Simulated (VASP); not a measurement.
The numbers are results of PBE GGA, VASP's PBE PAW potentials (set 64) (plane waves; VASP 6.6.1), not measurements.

The input files of a VASP run:

File POSCAR:
```
MnAs
1.0
  1.7957905388  -3.1577664851   0.0000000000
  1.7957905388   3.1577664851   0.0000000000
  0.0000000000   0.0000000000   5.4141191666
Mn As
2 2
Cartesian
  0.0000000000   0.0000000000   2.7070595833
  0.0000000000   0.0000000000   0.0000000000
  1.7957905388   1.0525909335   1.3535297916
  1.7957905388  -1.0525909335   4.0605893750
```

### INCAR
```
ISPIN=2   ! spin-polarised
NELM=100   ! most electronic steps
ISIF=2   ! forces and stress, cell fixed
LASPH=T   ! aspherical one-centre terms
SYSTEM=MnAs
EDIFFG=-0.01
ALGO=Normal
EDIFF=1E-7   ! SCF stop (eV)
LORBIT=10
ISMEAR=1   ! Methfessel-Paxton
ENCUT=480   ! plane-wave cut-off (eV)
IBRION=2
NSW=30
LMAXMIX=4
GGA=PE   ! PBE
LWAVE=F
LCHARG=F
LREAL=F   ! projection in real space or not
SIGMA=0.1   ! width (eV)
MAGMOM=2*2.9 2*-0.1
PREC=Accurate
```

File KPOINTS:
```
Automatic
0
gamma
 10 10 6
```

POTCAR, in this order: Mn_pv As (PBE.64 set). Program: vasp_std.

What VASP printed:

**OUTCAR**
```
 ion  position               nearest neighbor table
   1  0.000  0.000  0.500-   4 2.48   3 2.48   4 2.48   3 2.48   3 2.50   4 2.50   2 2.71   2 2.71
  LATTYP: Found a base centered orthorhombic cell.
 ALAT       =     3.5915810776
 B/A-ratio  =     1.7584269529
 C/A-ratio  =     1.5074472912
 Subroutine PRICEL returns:
 Original cell was already a primitive cell.
 Subroutine GETGRP returns: Found  8 space group operations
The static configuration has the point symmetry C_2h.
 The point group associated with its full space group is D_2h.
The dynamic configuration has the point symmetry C_2h.
The overall configuration has the point symmetry C_2h.
 Subroutine INISYM returns: Found  8 space group operations
 Subroutine IBZKPT returns following result:
 Found    124 irreducible k-points:

 Following reciprocal coordinates:
            Coordinates               Weight
  0.000000  0.000000  0.000000      1.000000
  0.100000 -0.000000  0.000000      4.000000
  0.200000 -0.000000  0.000000      4.000000
  0.300000  0.000000  0.000000      4.000000
  0.400000 -0.000000  0.000000      4.000000
  0.500000  0.000000  0.000000      2.000000
...
```

File OSZICAR:
```
       N       E                     dE             d eps       ncg     rms          rms(c)
DAV:   1     0.335435844264E+03    0.33544E+03   -0.18995E+04 13032   0.148E+03
DAV:   2    -0.109108886931E+02   -0.34635E+03   -0.33454E+03 12579   0.425E+02
DAV:   3    -0.304507386770E+02   -0.19540E+02   -0.18958E+02 14895   0.107E+02
DAV:   4    -0.308701961222E+02   -0.41946E+00   -0.41768E+00 13342   0.150E+01
DAV:   5    -0.308758607949E+02   -0.56647E-02   -0.56627E-02 14371   0.199E+00    0.183E+01
DAV:   6    -0.317636736850E+02   -0.88781E+00   -0.40145E+01 13080   0.651E+01    0.202E+01
DAV:   7    -0.282009704647E+02    0.35627E+01   -0.16027E+01 12665   0.448E+01    0.527E+00
DAV:   8    -0.282619792645E+02   -0.61009E-01   -0.98984E-01 12768   0.536E+00    0.283E+00
DAV:   9    -0.282480657288E+02    0.13914E-01   -0.13460E-01 13277   0.340E+00    0.103E+00
DAV:  10    -0.282493508543E+02   -0.12851E-02   -0.15734E-02 13174   0.959E-01    0.527E-01
DAV:  11    -0.282493236871E+02    0.27167E-04   -0.26675E-03 13473   0.474E-01    0.195E-01
DAV:  12    -0.282493786743E+02   -0.54987E-04   -0.46148E-04 14772   0.188E-01    0.551E-02
DAV:  13    -0.282493721520E+02    0.65224E-05   -0.66039E-05 13911   0.557E-02    0.198E-02
DAV:  14    -0.282493750643E+02   -0.29124E-05   -0.11072E-05 13172   0.206E-02    0.115E-02
DAV:  15    -0.282493742862E+02    0.77814E-06   -0.18128E-06 13727   0.122E-02    0.306E-03
DAV:  16    -0.282493741245E+02    0.16166E-06   -0.25085E-07 10776   0.367E-03    0.172E-03
DAV:  17    -0.282493739391E+02    0.18549E-06   -0.46299E-08  6414   0.195E-03    0.482E-04
DAV:  18    -0.282493739465E+02   -0.74560E-08   -0.72283E-09  6333   0.649E-04
   1 F= -.28249374E+02 E0= -.28249523E+02  d E =-.282494E+02  mag=     5.3583
       N       E                     dE             d eps       ncg     rms          rms(c)
DAV:   1    -0.282501410159E+02   -0.76708E-03   -0.24512E-02 13657   0.615E-01    0.476E-02
DAV:   2    -0.282502570603E+02   -0.11604E-03   -0.11892E-03 13329   0.174E-01    0.217E-02
DAV:   3    -0.282502545208E+02    0.25395E-05   -0.10749E-05 13856   0.263E-02    0.129E-02
DAV:   4    -0.282502537549E+02    0.76590E-06   -0.52930E-06 13893   0.183E-02    0.853E-03
DAV:   5    -0.282502536970E+02    0.57906E-07   -0.19106E-06 13609   0.141E-02    0.250E-03
DAV:   6    -0.282502536733E+02    0.23644E-07   -0.10715E-07  6457   0.348E-03
   2 F= -.28250254E+02 E0= -.28250407E+02  d E =-.879727E-03  mag=     5.3575
       N       E                     dE             d eps       ncg     rms          rms(c)
DAV:   1    -0.282504734302E+02   -0.21973E-03   -0.26547E-02 13673   0.640E-01    0.500E-02
DAV:   2    -0.282505998318E+02   -0.12640E-03   -0.12944E-03 13304   0.182E-01    0.229E-02
DAV:   3    -0.282505972620E+02    0.25699E-05   -0.12462E-05 13871   0.298E-02    0.140E-02
DAV:   4    -0.282505965081E+02    0.75389E-06   -0.64296E-06 13937   0.231E-02    0.105E-02
DAV:   5    -0.282505962597E+02    0.24838E-06   -0.25601E-06 13694   0.165E-02    0.258E-03
DAV:   6    -0.282505962604E+02   -0.66484E-09   -0.15522E-07  8640   0.338E-03
   3 F= -.28250596E+02 E0= -.28250751E+02  d E =-.122231E-02  mag=     5.3563
```

**OUTCAR**
```
------------------------ aborting loop because EDIFF is reached ----------------------------------------
  FORCE on cell =-STRESS in cart. coord.  units (eV):
  Direction    XX          YY          ZZ          XY          YZ          ZX
  --------------------------------------------------------------------------------------
  Total        1.2387094      0.7894464      1.3160262      0.0000000      0.0000000      0.0000000
  in kB       32.3211298     20.5986973     34.3385230      0.0000000      0.0000000      0.0000000
  external PRESSURE =      29.0861167 kB  Pullay stress =       0.0000000 kB
  volume of cell :       61.40
      direct lattice vectors                 reciprocal lattice vectors
     1.795790539 -3.157766485  0.000000000     0.278428909 -0.158339764  0.000000000
     1.795790539  3.157766485  0.000000000     0.278428909  0.158339764  0.000000000
     0.000000000  0.000000000  5.414119167     0.000000000  0.000000000  0.184702252
 POSITION                                       TOTAL-FORCE (eV/Angst)
 -----------------------------------------------------------------------------------
      0.00000      0.00000      2.70706         0.000000      0.000000      0.000000
      0.00000      0.00000      0.00000         0.000000      0.000000      0.000000
      1.79579      1.06331      1.35353         0.000000      0.004088     -0.000000
      1.79579     -1.06331      4.06059         0.000000     -0.004088     -0.000000
 -----------------------------------------------------------------------------------
    total drift:                               -0.000000      0.000000      0.000000
  FREE ENERGIE OF THE ION-ELECTRON SYSTEM (eV)
  ---------------------------------------------------
  free  energy   TOTEN  =       -28.2505962604 eV

  energy  without entropy=      -28.2510613723  energy(sigma->0) =      -28.25075130

 total charge

# of ion       s       p       d       tot
------------------------------------------
    1        0.301   6.286   5.150  11.737
    2        0.301   6.286   5.150  11.737
    3        1.212   1.553   0.069   2.834
    4        1.212   1.553   0.069   2.834
--------------------------------------------------
tot          3.025  15.677  10.439  29.142

 magnetization (x)

# of ion       s       p       d       tot
------------------------------------------
    1        0.029   0.025   2.687   2.741
    2        0.029   0.025   2.687   2.741
    3       -0.002  -0.113   0.007  -0.108
    4       -0.002  -0.113   0.007  -0.108
--------------------------------------------------
tot          0.055  -0.177   5.388   5.265

 reached required accuracy - stopping structural energy minimisation
```
(Selected blocks of OUTCAR.)

File CONTCAR:
```
MnAs
   1.00000000000000
     1.7957905387999999   -3.1577664850999998    0.0000000000000000
     1.7957905387999999    3.1577664850999998    0.0000000000000000
     0.0000000000000000    0.0000000000000000    5.4141191665999999
  Mn              As
     2     2
Direct
     0.0000000000000000    0.0000000000000000    0.5000000000000000
     0.0000000000000000    0.0000000000000000    0.0000000000000000
     0.3316364166504523    0.6683635833495478    0.2500000000000000
     0.6683635833495478    0.3316364166504523    0.7500000000000000
```

### OUTCAR
```
 val. band max:        7.8555250046   @ k =  -0.2000   0.2000   0.0000

 cond. band min:       7.8587463323   @ k =   0.5000   0.2000   0.3333


 Fermi energy:         7.8575505950

 spin component 1

 k-point     1 :       0.0000    0.0000    0.0000
  band No.  band energies     occupation
      1     -41.7912      1.00000
      2     -41.7847      1.00000
      3     -41.7742      1.00000
      4     -41.7677      1.00000
      5     -41.6145      1.00000
      6     -41.4468      1.00000
      7      -5.9575      1.00000
      8      -2.8808      1.00000
      9       0.9741      1.00000
     10       3.4150      1.00000
     11       3.4809      1.00000
     12       4.3590      1.00000
     13       4.9396      1.00000
     14       4.9793      1.00000
     15       5.2752      1.00000
     16       5.3118      1.00000
     17       6.3972      1.00000
     18       6.4066      1.00000
     19       8.0297     -0.01762
     20       8.4209     -0.00000
     21       8.6127     -0.00000
     22       9.8214     -0.00000
     23      11.2702      0.00000
     24      11.2819      0.00000
     25      11.8039      0.00000

 k-point     2 :       0.1000   -0.0000    0.0000
  band No.  band energies     occupation
      1     -41.7917      1.00000
      2     -41.7857      1.00000
      3     -41.7746      1.00000
      4     -41.7686      1.00000
      5     -41.6142      1.00000
      6     -41.4467      1.00000
      7      -5.8230      1.00000
      8      -2.8661      1.00000
      9       1.1323      1.00000
     10       3.4193      1.00000
     11       3.4809      1.00000
     12       4.3229      1.00000
     13       4.8334      1.00000
     14       4.8849      1.00000
     15       5.1612      1.00000
     16       5.3394      1.00000
     17       6.3463      1.00000
     18       6.3950      1.00000
     19       7.8611      0.46991
     20       7.9943     -0.03288
     21       8.2819     -0.00000
...
```

The compound is MnAs in the NiAs type structure. This cell was strained or had an atom moved on purpose. Symmetry was kept, so distortions that lower it aren't found.
